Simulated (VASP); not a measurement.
Runs of VASP 6.6.1 on Cu5C2. The cell holds a slab with vacuum, 7 atoms: a = 2.556 Å, b = 2.556 Å, c = 24.948 Å, α = 90.00°, β = 90.00°, γ = 120.00°. The cell was built by a generator and needn't be a form met in nature.

```csv
level,potentials or basis,gap on the mesh (eV),largest force (eV/Å)
PBE+D4,"VASP PAW PBE potentials, release 64 (Cu, C)",none,0.16
PBE,"VASP PAW PBE potentials, release 64 (Cu, C)",none,0.03
LDA,"VASP PAW LDA potentials, release 64 (Cu, C)",none,0.49
PBE+TS,"VASP PAW PBE potentials, release 64 (Cu, C)",none,(a)
PBE+D3(BJ),"VASP PAW PBE potentials, release 64 (Cu, C)",none,0.16
```

Alike in all rows: task single point; no spin polarisation; cell as given; k mesh 12 × 12 × 1; cutoff (eV) 520; smearing fermi-dirac 0.05 eV.

Q: Fill in the values left out.

A: (a) 0.17.

Caveats: atom-pairwise D2, TS and ULG terms overbind metals (some runs).

A gap of «none» marks a metal or a gap under the smearing width.

Time and hardware: 5 timed runs behind this (inputs of 7 atoms) took 96 s to 1.8 min of wall time each (median 1.7 min), on one MPI rank of Intel Xeon 6975P-C (Granite Rapids). The hosts were shared with other jobs.
